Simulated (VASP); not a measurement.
# CsZn4As3 (P1) in VASP: a series of runs

Runs on CsZn4As3. Level: PBE. Tasks: single point.

All numbers are computed with VASP 6.6.1; they aren't measurements. Logs are shortened: lines on timing, memory, paths and dates and some standing lists are left out, and cuts for length are marked.

## (1) The cell of the first run

The typed cell holds 8 atoms: a = 4.222 Å, b = 4.159 Å, c = 10.700 Å, α = 90.39°, β = 92.16°, γ = 91.62°.

## (2) Single point, PBE

Contents of INCAR:

```
SYSTEM = CsZn4As3
PREC = Accurate ; ENCUT = 400
EDIFF = 1E-6 ; ISMEAR = -1
SIGMA = 0.1 ; LREAL = .False.
LASPH = .True. ; NELM = 120
ALGO = Normal ; ISIF = 2
LWAVE = .False. ; LCHARG = .False.
GGA = PE ; NBANDS = 46
GGA_COMPAT = .False.
```

Contents of KPOINTS:

```
Automatic mesh
0
Gamma
  4 4 2
  0 0 0
```

Contents of POSCAR:

```
CsZn4As3
1.0
    4.2207860000     -0.0592230000     -0.0797540000
   -0.0592230000      4.1587270000     -0.0150190000
   -0.2017460000     -0.0379930000     10.6983150000
Cs Zn As
1 4 3
Direct
    0.0212035487      0.0033982692      0.5040069494
    0.9909214365      0.5376861474      0.1623077519
    0.4961563859      0.9867132939      0.1528793930
    0.9798887961      0.4698320002      0.8381036133
    0.4918348619      0.9960291603      0.8593273950
    0.4266759532      0.5091438822      0.2794298865
    0.5452762659      0.5237549100      0.7288129241
    0.0468782038      0.9667943021      0.0047456079
```

Potentials or basis: VASP PAW PBE potentials, release 64 (Cs_sv, Zn, As).

Run with:

```bash
cat potpaw_PBE.64/Cs_sv/POTCAR potpaw_PBE.64/Zn/POTCAR potpaw_PBE.64/As/POTCAR > POTCAR
mpirun -np 1 vasp_std > vasp.out
```

OUTCAR:

```text
SYSTEM = CsZn4As3
   PREC = Accurate
   ENCUT = 400
   EDIFF = 1E-6
   ISMEAR = -1
   LREAL = .False.
   LASPH = .True.
   NELM = 120
   ISIF = 2
   GGA = PE

 ion  position               nearest neighbor table
   1  0.021  0.003  0.504-
   2  0.991  0.538  0.162-   6 2.19   8 2.48   6 2.73   3 2.80   3 2.84   8 2.92
   3  0.496  0.987  0.153-   8 2.42   6 2.43   6 2.58   2 2.80   2 2.84   8 2.87
   4  0.980  0.470  0.838-   7 2.16   7 2.70   8 2.72   8 2.77   5 2.83   5 2.97   5 3.03
   5  0.492  0.996  0.859-   7 2.42   8 2.48   7 2.62   8 2.77   4 2.83   4 2.97   4 3.03
   6  0.427  0.509  0.279-   2 2.19   3 2.43   3 2.58   2 2.73
   7  0.545  0.524  0.729-   4 2.16   5 2.42   5 2.62   4 2.70
   8  0.047  0.967  0.005-   3 2.42   2 2.48   5 2.48   4 2.72   5 2.77   4 2.77   3 2.87   2 2.92

  LATTYP: Found a triclinic cell.
 ALAT       =     4.2219548224
 B/A-ratio  =     2.6893032740
 C/A-ratio  =     0.9851303385
 COS(alpha) =     0.0169786235
 COS(beta)  =     0.0281928382
 COS(gamma) =     0.3363276285

  Lattice vectors:

 A1 = (   4.2207860000,  -0.0592230000,  -0.0797540000)
 A2 = (   4.0190400000,  -0.0972160000,  10.6185610000)
 A3 = (   0.0592230000,  -4.1587270000,   0.0150190000)

Analysis of symmetry for initial positions (statically):
=====================================================================
 Subroutine PRICEL returns:
 Original cell was already a primitive cell.

 Routine SETGRP: Setting up the symmetry group for a
 triclinic supercell.

 Subroutine GETGRP returns: Found  1 space group operations
 (whereof  1 operations were pure point group operations)
 out of a pool of  2 trial point group operations.

The static configuration has the point symmetry C_1 .

Analysis of symmetry for dynamics (positions and initial velocities):
=====================================================================
 Subroutine PRICEL returns:
 Original cell was already a primitive cell.

 Routine SETGRP: Setting up the symmetry group for a
 triclinic supercell.

 Subroutine GETGRP returns: Found  1 space group operations
 (whereof  1 operations were pure point group operations)
 out of a pool of  2 trial point group operations.

The dynamic configuration has the point symmetry C_1 .

 Subroutine INISYM returns: Found  1 space group operations
 (whereof  1 operations are pure point group operations),
 and found     1 'primitive' translations
[... 103 lines left out ...]
   LREAL  =      F    real-space projection
   EDIFFG = 0.1E-04   stopping-criterion for IOM
   NSW    =      0    number of steps for IOM
   IBRION =     -1    ionic relax: 0-MD 1-quasi-New 2-CG
   NFREE  =      0    steps in history (QN), initial steepest desc. (CG)
   ISIF   =      2    stress and relaxation
   ISYM   =      2    0-nonsym 1-usesym 2-fastsym
   POTIM  = 0.5000    time-step for ionic-motion
   TEBEG  =    0.0;   TEEND  =   0.0 temperature during run
   PSTRESS=    0.0 pullay stress
   NELECT =      72.0000    total number of electrons
   NUPDOWN=      -1.0000    fix difference up-down
   EMIN   =  10.00;   EMAX   =-10.00  energy-range for DOS
   EFERMI =   0.00;   METHOD = LEGACY
   ISMEAR =    -1;   SIGMA  =   0.10  broadening in eV -4-tet -1-fermi 0-gaus
   EFERMI_NEDOS =   21; number of points for ismear=-14 and -15
   IALGO  =     38    algorithm
   IMIX   =      4    mixing-type and parameters
     AMIX     =   0.40;   BMIX     =  1.00
     AMIX_MAG =   1.60;   BMIX_MAG =  1.00
  volume/ion in A,a.u.               =      23.46       158.32
  Fermi-wavevector in a.u.,A,eV,Ry     =   1.189539  2.247902 19.252279  1.415003
  Thomas-Fermi vector in A             =   2.325644
   LORBIT       =      0    0 simple, 1 ext, 2 COOP (PROOUT), +10 PAW based schemes
   GGA     = PE    functional components
   LHFCALC =     F    Hartree Fock is set to
   AEXX    =    0.0000 exact exchange contribution
   IVDW    =     0    specifies the selected vdW correction
   LEPSILON=     F    determine dielectric tensor
   LRPA    =     F    only Hartree local field effects (RPA)
 non-spin polarized calculation
  energy-cutoff  :      400.00
  volume of cell :      187.68
 maximum number of plane-waves:      3428
   NGX = 13   NGY = 13   NGZ = 35

 number of electron      72.0000006 magnetization

 Free energy of the ion-electron system (eV)
  ---------------------------------------------------
  ext. energy  EPLUGINS =         0.00000000
  ---------------------------------------------------
  free energy    TOTEN  =       -20.37013683 eV

  energy without entropy =      -20.35573293  energy(sigma->0) =      -20.36293488

 E-fermi :   3.1467     XC(G=0):  -9.4844

 val. band max:        2.8665353413   @ k =   0.2500  -0.0000  -0.0000
 cond. band min:       3.2550610100   @ k =   0.5000   0.5000  -0.0000
 fundamental gap:      0.3885256687
 Fermi energy:         3.1466738998

 k-point     1 :       0.0000    0.0000    0.0000
  band No.  band energies     occupation
      1     -19.4557      2.00000
      2      -9.4682      2.00000
      3      -8.8433      2.00000
      4      -8.0562      2.00000
      5      -6.2443      2.00000
      6      -5.9922      2.00000
[... 969 lines left out ...]
     45       9.9570      0.00000
     46      10.1931      0.00000

------------------------ aborting loop because EDIFF is reached ----------------------------------------

  FORCE on cell =-STRESS in cart. coord.  units (eV):
  Direction    XX          YY          ZZ          XY          YZ          ZX
  --------------------------------------------------------------------------------------
  -------------------------------------------------------------------------------------
  Total        9.2757679      3.3878640      5.3060062     -0.3291617     -1.0916779      7.2071458
  in kB       79.1843447     28.9211407     45.2957242     -2.8099509     -9.3193148     61.5251619
  external PRESSURE =      51.1337365 kB  Pullay stress =       0.0000000 kB

 VOLUME and BASIS-vectors are now :
 -----------------------------------------------------------------------------
  energy-cutoff  :      400.00
  volume of cell :      187.68
      direct lattice vectors                 reciprocal lattice vectors
     4.220786000 -0.059223000 -0.079754000     0.237054987  0.003392006  0.004482366
    -0.059223000  4.158727000 -0.015019000     0.003392007  0.240509818  0.000918090
    -0.201746000 -0.037993000 10.698315000     0.001771964  0.000362930  0.093507368

 POSITION                                       TOTAL-FORCE (eV/Angst)
 -----------------------------------------------------------------------------------
     -0.01239     -0.00627      5.39028        -0.101080      0.030968      0.023890
      4.11788      2.17124      1.64931        -2.357027     -0.441636     -1.188727
      2.00489      4.06828      1.58116         0.609607      0.753218      0.200778
      3.93899      1.86403      8.88109         2.754965     -0.219811      1.826833
      1.84358      4.08044      9.13917         0.202289      0.408068     -0.133072
      1.71438      2.08151      2.94775         2.722316     -0.619502      1.622922
      2.12344      2.11817      7.74572        -2.825874     -0.170432     -1.736953
      0.13965      4.01768      0.03251        -1.005196      0.259127     -0.615673
 -----------------------------------------------------------------------------------
    total drift:                               -0.005121      0.002541     -0.002108

  FREE ENERGIE OF THE ION-ELECTRON SYSTEM (eV)
  ---------------------------------------------------
  free  energy   TOTEN  =       -20.3701368267 eV

  energy  without entropy=      -20.3557329288  energy(sigma->0) =      -20.36293488
```

OSZICAR:

```text
N       E                     dE             d eps       ncg     rms          rms(c)
DAV:   1     0.482156389801E+03    0.48216E+03   -0.27678E+04  1840   0.147E+03
DAV:   2     0.356788039961E+02   -0.44648E+03   -0.43032E+03  1840   0.355E+02
DAV:   3    -0.202583535112E+02   -0.55937E+02   -0.55138E+02  2084   0.125E+02
DAV:   4    -0.223128238040E+02   -0.20545E+01   -0.20492E+01  2152   0.229E+01
DAV:   5    -0.223331859807E+02   -0.20362E-01   -0.20355E-01  2104   0.230E+00    0.922E+00
DAV:   6    -0.203840325224E+02    0.19492E+01   -0.52009E+00  2400   0.358E+01    0.703E+00
DAV:   7    -0.203813017823E+02    0.27307E-02   -0.27548E+00  2056   0.799E+00    0.296E+00
DAV:   8    -0.203701581938E+02    0.11144E-01   -0.91348E-02  2236   0.370E+00    0.105E+00
DAV:   9    -0.203696154392E+02    0.54275E-03   -0.25898E-02  2212   0.341E+00    0.180E-01
DAV:  10    -0.203698166176E+02   -0.20118E-03   -0.39060E-03  2284   0.117E+00    0.114E-01
DAV:  11    -0.203700089052E+02   -0.19229E-03   -0.10966E-03  2080   0.300E-01    0.594E-02
DAV:  12    -0.203701355676E+02   -0.12666E-03   -0.41347E-04  2068   0.302E-01    0.280E-02
DAV:  13    -0.203701351381E+02    0.42951E-06   -0.88591E-05  2244   0.285E-01    0.976E-03
DAV:  14    -0.203701362912E+02   -0.11531E-05   -0.22070E-05  2150   0.725E-02    0.565E-03
DAV:  15    -0.203701368267E+02   -0.53543E-06   -0.30373E-06  1600   0.409E-02
   1 F= -.20370137E+02 E0= -.20362935E+02  d E =-.144039E-01
```

Wall time 2.3 min (1 thread of Intel Xeon 8481C, shared host); peak memory 0.28 GiB.

Results:

| Item | Value |
| --- | --- |
| Free energy | -20.3701 eV |
| Pressure | 5.1 GPa |
| Largest force | 3.321 eV/Å |
| Band gap on the k mesh | 0.39 eV (least direct gap 0.70 eV) |

Forces on the atoms (eV/Å):
```
Cs  -0.101  0.031  0.024
Zn  -2.357 -0.442 -1.189
Zn   0.610  0.753  0.201
Zn   2.755 -0.220  1.827
Zn   0.202  0.408 -0.133
As   2.722 -0.620  1.623
As  -2.826 -0.170 -1.737
As  -1.005  0.259 -0.616
```

Caveat: the stress differs along the axes, from 3 to 8 GPa; semilocal functionals underestimate gaps, and a narrow one can read as zero; spin-orbit coupling is left out, which moves the levels of the heavy elements; forces of over 1 eV/Å act on the atoms, so gaps and moduli don't describe the material at rest. A k mesh can miss the band edges.

## (3) Single point, PBE

Contents of INCAR:

```
SYSTEM = CsZn4As3
ALGO = Normal
EDIFF = 1E-6
ENCUT = 400
GGA = PE
GGA_COMPAT = .False.
ISIF = 2
ISMEAR = -1
LASPH = .True.
LCHARG = .False.
LREAL = .False.
LWAVE = .False.
NBANDS = 46
NELM = 120
PREC = Accurate
SIGMA = 0.1
```

Contents of KPOINTS:

```
k-points
0
Gamma
  4 4 2
  0 0 0
```

Contents of POSCAR:

```
CsZn4As3
1.0
    4.2207860000     -0.0592230000     -0.0797540000
   -0.0592230000      4.1587270000     -0.0150190000
   -0.2017460000     -0.0379930000     10.6983150000
Cs Zn As
1 4 3
Direct
    0.0221043889      0.0005178431      0.5045266185
    0.9830839634      0.5370156171      0.1602180639
    0.4993662717      0.9920002062      0.1525826552
    0.9872497079      0.4722897804      0.8430071870
    0.4899155750      1.0001918651      0.8562273226
    0.4332462561      0.5065120345      0.2797654982
    0.5377316516      0.5192680609      0.7285032397
    0.0472279982      0.9685266799      0.0050817277
```

Potentials or basis: VASP PAW PBE potentials, release 64 (Cs_sv, Zn, As).

Run with:

```bash
cat potpaw_PBE.64/Cs_sv/POTCAR potpaw_PBE.64/Zn/POTCAR potpaw_PBE.64/As/POTCAR > POTCAR
mpirun -np 1 vasp_std > vasp.out
```

Wall time 2.1 min (1 thread of Intel Xeon 8481C, shared host); peak memory 0.28 GiB.

The run converged. Its results:

* Free energy: -20.7831 eV
* Pressure: 4.0 GPa
* Largest force: 2.317 eV/Å
* Band gap on the k mesh: 0.44 eV (least direct gap 0.70 eV)

Forces on the atoms (eV/Å):
```
Cs  -0.108  0.027  0.009
Zn  -1.645 -0.477 -0.670
Zn   0.525  0.558  0.233
Zn   1.783 -0.066  1.220
Zn   0.204  0.291 -0.083
As   2.006 -0.410  1.085
As  -1.865 -0.195 -1.195
As  -0.900  0.272 -0.599
```

Stress tensor (GPa, compression positive):
```
 5.73 -0.04  4.63
-0.04  2.87 -0.73
 4.63 -0.73  3.49
```

Levels at points of the mesh, in eV from the valence-band top:
```csv
k point,band 33,band 34,band 35,band 36,band 37,band 38,band 39,band 40
"(0.00, 0.00, 0.00)",-1.47,-0.72,-0.10,0.00,0.70,0.88,1.31,1.75
"(0.50, 0.00, 0.00)",-1.07,-0.90,-0.76,-0.42,0.95,1.62,2.54,2.76
"(0.00, 0.50, 0.00)",-1.24,-0.97,-0.85,-0.73,0.81,1.21,2.28,2.58
"(0.50, 0.50, 0.00)",-2.86,-2.55,-2.43,-1.70,0.44,1.11,1.48,2.19
"(0.00, 0.00, 0.50)",-1.38,-0.87,-0.74,-0.11,0.62,1.42,1.64,1.88
"(0.50, 0.00, 0.50)",-1.08,-0.90,-0.73,-0.44,1.30,1.82,2.32,2.80
"(0.00, 0.50, 0.50)",-1.36,-1.01,-0.89,-0.68,1.07,1.47,2.02,2.76
"(0.50, 0.50, 0.50)",-2.97,-2.68,-2.26,-2.10,0.77,1.47,1.96,3.00
```

Caveat: the cell stands under pressure; semilocal functionals underestimate gaps, and a narrow one can read as zero; spin-orbit coupling is left out, which moves the levels of the heavy elements; forces of over 1 eV/Å act on the atoms, so gaps and moduli don't describe the material at rest. A k mesh can miss the band edges.

## (4) Single point, PBE

Contents of INCAR:

```
SYSTEM = CsZn4As3
PREC     = Accurate       ! precision mode
ENCUT    = 400            ! plane-wave cutoff, eV
EDIFF    = 1E-6           ! SCF threshold, eV
ISMEAR   = -1             ! smearing method
SIGMA    = 0.1            ! smearing width, eV
LREAL    = .FALSE.        ! projectors in reciprocal space
LASPH    = .TRUE.         ! aspherical terms in the spheres
NELM     = 120            ! most SCF steps
ALGO     = Normal         ! electronic algorithm
ISIF     = 2              ! what is computed and relaxed
LWAVE    = .FALSE.        ! write WAVECAR
LCHARG   = .FALSE.        ! write CHGCAR
GGA      = PE             ! functional
NBANDS   = 46             ! bands
GGA_COMPAT= .FALSE.
```

Contents of KPOINTS:

```
Automatic mesh
0
G
  4 4 2
  0 0 0
```

Contents of POSCAR:

```
CsZn4As3
1.0
    4.2207860000     -0.0592230000     -0.0797540000
   -0.0592230000      4.1587270000     -0.0150190000
   -0.2017460000     -0.0379930000     10.6983150000
Cs Zn As
1 4 3
Direct
    0.0232101425     -0.0017655824      0.5048259080
    0.9742108740      0.5370515613      0.1584012241
    0.5026408652      0.9964876228      0.1527145038
    0.9953735500      0.4740852753      0.8477937235
    0.4876120126      1.0049090959      0.8540453088
    0.4416528121      0.5038292663      0.2802718550
    0.5287218215      0.5160011527      0.7273032717
    0.0464297419      0.9696646240      0.0049941837
```

Run with:

```bash
cat potpaw_PBE.64/Cs_sv/POTCAR potpaw_PBE.64/Zn/POTCAR potpaw_PBE.64/As/POTCAR > POTCAR
mpirun -np 1 vasp_std > vasp.out
```

Wall time 1.9 min (1 thread of Intel Xeon 8481C, shared host); peak memory 0.28 GiB.

The run converged. Its results:

- Free energy: -21.0882 eV
- Pressure: 3.1 GPa
- Largest force: 1.503 eV/Å
- Band gap on the k mesh: 0.49 eV (least direct gap 0.70 eV)

Forces in eV/Å, atoms in the order of the input:
```
Cs  -0.115  0.024  0.000
Zn  -0.987 -0.505 -0.237
Zn   0.401  0.391  0.212
Zn   0.943  0.034  0.659
Zn   0.244  0.142 -0.096
As   1.339 -0.229  0.644
As  -1.060 -0.143 -0.680
As  -0.765  0.287 -0.503
```

Stress tensor (GPa, compression positive):
```
 3.83  0.12  3.16
 0.12  2.87 -0.61
 3.16 -0.61  2.55
```

Levels at points of the mesh, in eV from the valence-band top:
| k point | band 34 | band 35 | band 36 | band 37 | band 38 | band 39 |
| --- | --- | --- | --- | --- | --- | --- |
| (0.00, 0.00, 0.00) | -0.67 | -0.09 | 0.00 | 0.70 | 0.89 | 1.29 |
| (0.50, 0.00, 0.00) | -0.89 | -0.74 | -0.48 | 0.94 | 1.59 | 2.54 |
| (0.00, 0.50, 0.00) | -0.93 | -0.82 | -0.77 | 0.81 | 1.25 | 2.35 |
| (0.50, 0.50, 0.00) | -2.55 | -2.47 | -1.72 | 0.50 | 1.10 | 1.46 |
| (0.00, 0.00, 0.50) | -0.88 | -0.69 | -0.09 | 0.61 | 1.38 | 1.63 |
| (0.50, 0.00, 0.50) | -0.89 | -0.70 | -0.51 | 1.28 | 1.78 | 2.32 |
| (0.00, 0.50, 0.50) | -0.95 | -0.89 | -0.68 | 1.08 | 1.50 | 2.08 |
| (0.50, 0.50, 0.50) | -2.70 | -2.30 | -2.12 | 0.83 | 1.48 | 1.94 |

Caveat: the cell stands under pressure; semilocal functionals underestimate gaps, and a narrow one can read as zero; spin-orbit coupling is left out, which moves the levels of the heavy elements; forces of over 1 eV/Å act on the atoms, so gaps and moduli don't describe the material at rest. A k mesh can miss the band edges.

## (5) Summary

| cell | gap on the mesh (eV) | pressure (GPa) | largest force (eV/Å) |
| --- | --- | --- | --- |
| as given, atomic positions A | 0.39 | 5.1 | 3.32 |
| as given, atomic positions B | 0.44 | 4.0 | 2.32 |
| as given, atomic positions C | 0.49 | 3.1 | 1.50 |

Alike in all rows: task single point; level PBE; potentials or basis VASP PAW PBE potentials, release 64 (Cs_sv, Zn, As); no spin polarisation; k mesh 4 × 4 × 2; cutoff (eV) 400; smearing fermi-dirac 0.1 eV.

Caveats: semilocal functionals underestimate gaps, and a narrow one can read as zero; spin-orbit coupling is left out, which moves the levels of the heavy elements; forces of over 1 eV/Å act on the atoms, so gaps and moduli don't describe the material at rest; the cell stands under pressure (at least some runs); the stress differs along the axes, from 3 to 8 GPa (at least some runs).

Absolute energies hang on the potentials; compare differences alone.
